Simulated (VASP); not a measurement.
Calculation: PBE GGA, VASP's PBE PAW potentials (set 64) (plane waves; VASP 6.6.1).

The input files of a VASP run:

File KPOINTS:
```
Automatic mesh
0
Gamma
1 1 1
0 0 0
```

**POSCAR**
```
Ga32As31S
23.0444210
  0.4999999966   0.0000000000   0.0000000000
  0.0000000000   0.4999999966   0.0000000000
  0.0000000000   0.0000000000   0.4999999966
Ga As S
32 31 1
direct
  0.4995492913   0.0003798671   0.0003211173
  0.7498572306   0.2500233679   0.9993820404
  0.7496720308   0.9993432674   0.2499660056
  0.0001579367   0.9998670263   0.9998269855
  0.2501149867   0.2493454845   0.0001091409
  0.5001565105   0.5000257557   0.9991424031
  0.7506410254   0.7497243849   0.0002285438
  0.2502966918   0.0003075811   0.2496035285
  0.4980466880   0.2489257185   0.2482102669
  0.7494258826   0.4996812636   0.2493142118
  0.4999213554   0.9993523631   0.4996076403
  0.7503982703   0.2475391656   0.5007661842
  0.7506568559   0.0000191848   0.7499712841
  0.9996521763   0.5006161194   0.0002974155
  0.2498828278   0.7501586018   0.9998302821
  0.0006043625   0.2503365497   0.2500929131
  0.2489611483   0.4997385641   0.2499973780
  0.5003827361   0.7509038438   0.2499327459
  0.9998702650   0.0001328489   0.5006595928
  0.2494511215   0.2500631604   0.4997376560
  0.4973666498   0.5019256537   0.5011498476
  0.7498855723   0.7502130542   0.4996771097
  0.2498273051   0.9998476239   0.7501513104
  0.5001653351   0.2504504659   0.7505787985
  0.7498051474   0.4995219708   0.7500255689
  0.9993674126   0.7493899662   0.2496683435
  0.9999759266   0.4997006040   0.4997893664
  0.2498976778   0.7500628581   0.5007213349
  0.9994155565   0.2497547956   0.7494135252
  0.2500984075   0.5005022590   0.7498843507
  0.4996241553   0.7496659451   0.7496373254
  0.0001939884   0.7501696147   0.7501595751
  0.6253664542   0.1256829897   0.1255619081
  0.8742110334   0.3745313777   0.1256211487
  0.8745711430   0.1252829383   0.3743189900
  0.1250389611   0.1249838655   0.1250262513
  0.3752437360   0.3756923909   0.1251606023
  0.6244965089   0.6243575151   0.1255261724
  0.8750175293   0.8749381979   0.1249508767
  0.3755302128   0.1256126772   0.3753222239
  0.8737283048   0.6237202646   0.3751108588
  0.6242456002   0.1251154087   0.6247075800
  0.8737576143   0.3749277031   0.6236981861
  0.8750582726   0.1249993911   0.8749038699
  0.1248560765   0.6250820844   0.1249374403
  0.3749875558   0.8751485549   0.1249446566
  0.1249460363   0.3750123067   0.3751267093
  0.3750062650   0.6249774825   0.3741168041
  0.6250687602   0.8750256653   0.3750483750
  0.1249720751   0.1250360361   0.6250154098
  0.3752564442   0.3745661854   0.6245330902
  0.6252371389   0.6243440539   0.6242363109
  0.8749933019   0.8749180631   0.6249524655
  0.3750378652   0.1250428756   0.8749602820
  0.6250926521   0.3750389962   0.8749957117
  0.8749471617   0.6249016802   0.8748228273
  0.1248391710   0.8749746542   0.3749952108
  0.1248593104   0.6248936079   0.6249800246
  0.3749606621   0.8749775236   0.6250085472
  0.1248125257   0.3749929845   0.8749897453
  0.3749551121   0.6250784113   0.8748454729
  0.6249782045   0.8749426808   0.8750840949
  0.1250257256   0.8750108017   0.8750346311
  0.6231110570   0.3743037022   0.3756297302
```

**INCAR**
```
! general
SYSTEM     = Ga32As31S
PREC       = Normal
ENCUT      = 400
LREAL      = Auto   ! projection in real space or not
LASPH      = T
ISYM       = 0
NELECT     = 259.0

! electronic loop
EDIFF      = 1E-6
NELM       = 100
NELMIN     = 4
ALGO       = Fast
LMAXMIX    = 4   ! l cut-off of mixed one-centre charges

! smearing
ISMEAR     = 0   ! Gaussian
SIGMA      = 0.05

! functional
GGA        = PE

! spin
ISPIN      = 2
MAGMOM     = 64*0.0156
NUPDOWN    = 1

! output
LWAVE      = T
LCHARG     = F
LORBIT     = 11   ! lm-projected

! other
LHYPERFINE = T
```

POTCAR, in this order: Ga As S (PBE.64 set). Program: vasp_gam. Read from the step before: WAVECAR.

What VASP printed:

File OSZICAR:
```
       N       E                     dE             d eps       ncg     rms          rms(c)
DAV:   1    -0.253773481557E+03   -0.25377E+03   -0.75093E-05   888   0.211E-02    0.108E-02
RMM:   2    -0.253773472285E+03    0.92718E-05   -0.25254E-05   703   0.823E-03    0.634E-03
RMM:   3    -0.253773470939E+03    0.13463E-05   -0.25249E-05   685   0.554E-03    0.329E-03
RMM:   4    -0.253773471068E+03   -0.12964E-06   -0.26390E-06   520   0.279E-03
   1 F= -.25377347E+03 E0= -.25376975E+03  d E =-.743628E-02  mag=     1.0000
```

File OUTCAR:
```
------------------------ aborting loop because EDIFF is reached ----------------------------------------
  FORCE on cell =-STRESS in cart. coord.  units (eV):
  Direction    XX          YY          ZZ          XY          YZ          ZX
  --------------------------------------------------------------------------------------
  Total       32.3116125     32.3260088     32.3362879     -0.0536669     -0.1255637     -0.0663860
  in kB       33.8424509     33.8575293     33.8682954     -0.0562094     -0.1315125     -0.0695312
  external PRESSURE =      33.8560919 kB  Pullay stress =       0.0000000 kB
  volume of cell :     1529.70
      direct lattice vectors                 reciprocal lattice vectors
    11.522210422  0.000000000  0.000000000     0.086788903  0.000000000  0.000000000
     0.000000000 11.522210422  0.000000000     0.000000000  0.086788903  0.000000000
     0.000000000  0.000000000 11.522210422     0.000000000  0.000000000  0.086788903
  FREE ENERGIE OF THE ION-ELECTRON SYSTEM (eV)
  ---------------------------------------------------
  free  energy   TOTEN  =      -253.7734710682 eV

  energy  without entropy=     -253.7660347847  energy(sigma->0) =     -253.76975293

 total charge

# of ion       s       p       d       tot
------------------------------------------
    1        1.092   1.130   0.125   2.347
    2        1.090   1.139   0.126   2.355
    3        1.090   1.139   0.126   2.355
    4        1.090   1.135   0.126   2.350
    5        1.093   1.130   0.125   2.348
    6        1.090   1.139   0.126   2.355
    7        1.093   1.129   0.125   2.346
    8        1.093   1.130   0.125   2.347
    9        1.098   1.067   0.126   2.291
   10        1.099   1.059   0.125   2.283
   11        1.090   1.139   0.126   2.355
   12        1.099   1.063   0.125   2.287
   13        1.093   1.130   0.125   2.347
   14        1.093   1.129   0.125   2.346
   15        1.090   1.135   0.126   2.350
   16        1.089   1.138   0.126   2.353
   17        1.090   1.139   0.126   2.355
   18        1.089   1.139   0.126   2.354
   19        1.093   1.130   0.125   2.347
   20        1.090   1.139   0.126   2.355
   21        1.099   1.065   0.126   2.289
   22        1.090   1.138   0.126   2.354
   23        1.090   1.135   0.126   2.351
   24        1.090   1.138   0.126   2.354
   25        1.090   1.137   0.126   2.353
   26        1.093   1.127   0.124   2.344
   27        1.090   1.138   0.126   2.353
   28        1.093   1.130   0.125   2.348
   29        1.093   1.128   0.124   2.345
   30        1.093   1.130   0.125   2.348
   31        1.093   1.130   0.125   2.347
   32        1.089   1.136   0.126   2.351
   33        1.218   1.587   0.025   2.829
   34        1.218   1.586   0.024   2.828
   35        1.218   1.586   0.025   2.829
   36        1.217   1.590   0.024   2.831
   37        1.218   1.587   0.025   2.829
   38        1.218   1.586   0.025   2.829
   39        1.217   1.590   0.024   2.831
   40        1.218   1.588   0.025   2.830
   41        1.218   1.586   0.024   2.828
   42        1.218   1.587   0.025   2.829
   43        1.218   1.587   0.025   2.829
   44        1.217   1.590   0.024   2.832
   45        1.217   1.591   0.024   2.832
   46        1.217   1.591   0.024   2.832
   47        1.227   1.588   0.024   2.839
   48        1.218   1.587   0.025   2.829
   49        1.227   1.588   0.024   2.839
   50        1.217   1.590   0.024   2.831
   51        1.218   1.587   0.025   2.830
   52        1.218   1.587   0.025   2.829
   53        1.217   1.590   0.024   2.831
   54        1.217   1.590   0.024   2.831
   55        1.227   1.588   0.024   2.839
   56        1.217   1.590   0.024   2.831
   57        1.236   1.571   0.023   2.830
   58        1.217   1.590   0.024   2.831
   59        1.217   1.591   0.024   2.832
   60        1.236   1.571   0.023   2.829
   61        1.217   1.591   0.024   2.832
   62        1.236   1.571   0.023   2.830
   63        1.227   1.586   0.024   2.837
   64        1.367   2.343   0.000   3.710
--------------------------------------------------
tot         74.140  87.535   4.765 166.440

 magnetization (x)

# of ion       s       p       d       tot
------------------------------------------
    1        0.005   0.003   0.001   0.009
    2        0.014   0.002   0.000   0.017
    3        0.015   0.002   0.000   0.017
    4        0.010   0.002   0.000   0.012
    5        0.005   0.003   0.001   0.009
    6        0.014   0.002   0.000   0.016
    7        0.005   0.003   0.001   0.009
    8        0.005   0.003   0.001   0.009
    9        0.007   0.011   0.000   0.018
   10        0.008   0.011   0.000   0.019
   11        0.014   0.002   0.000   0.016
   12        0.007   0.012   0.000   0.019
   13        0.005   0.003   0.001   0.009
   14        0.005   0.003   0.001   0.009
   15        0.010   0.002   0.000   0.013
   16        0.014   0.002   0.000   0.016
   17        0.015   0.002   0.000   0.017
...
```
(Selected blocks of OUTCAR.)

**OUTCAR**
```
 val. band max:        3.0428999097   @ k =   0.0000   0.0000   0.0000

 cond. band min:       3.0834434052   @ k =   0.0000   0.0000   0.0000


 Fermi energy:         3.1026533960

 spin component 1

 k-point     1 :       0.0000    0.0000    0.0000
  band No.  band energies     occupation
      1     -10.9633      1.00000
      2      -9.8880      1.00000
      3      -9.1719      1.00000
      4      -9.1716      1.00000
      5      -9.1701      1.00000
      6      -9.1401      1.00000
      7      -9.1397      1.00000
      8      -8.9908      1.00000
      9      -8.5752      1.00000
     10      -8.5747      1.00000
     11      -8.5704      1.00000
     12      -8.5609      1.00000
     13      -8.5592      1.00000
     14      -8.5590      1.00000
     15      -8.5508      1.00000
     16      -8.5500      1.00000
     17      -8.5483      1.00000
     18      -8.5062      1.00000
     19      -8.5058      1.00000
     20      -8.4600      1.00000
     21      -8.4592      1.00000
     22      -8.4589      1.00000
     23      -8.4249      1.00000
     24      -8.0330      1.00000
     25      -7.8163      1.00000
     26      -7.8159      1.00000
     27      -7.7736      1.00000
     28      -7.7736      1.00000
     29      -7.7724      1.00000
     30      -7.7414      1.00000
     31      -7.7393      1.00000
     32      -7.7393      1.00000
     33      -4.2717      1.00000
     34      -4.2680      1.00000
     35      -4.2654      1.00000
     36      -4.0939      1.00000
     37      -4.0928      1.00000
     38      -4.0919      1.00000
     39      -4.0485      1.00000
     40      -4.0270      1.00000
     41      -4.0253      1.00000
     42      -4.0246      1.00000
     43      -4.0006      1.00000
     44      -4.0001      1.00000
     45      -3.9990      1.00000
     46      -3.3311      1.00000
     47      -3.2254      1.00000
     48      -3.2243      1.00000
     49      -3.2228      1.00000
...
```

The cell is charged, with a uniform compensating background, so the printed pressure depends on the arbitrary zero of the potential and isn't a physical stress. The electrons beyond the filled valence bands sit in conduction-band-like states spread over the cell, not in a localised defect level: "val. band max" and "cond. band min" are here only the highest filled and lowest empty levels, not the band edges of GaAs.  The supercell is sampled at Γ alone, which is coarse: total energies, pressure and levels can be off, energies of defects by several tenths of an eV.

The cell is a supercell with a defect, built from GaAs (zinc blende): S_As, charge -2.
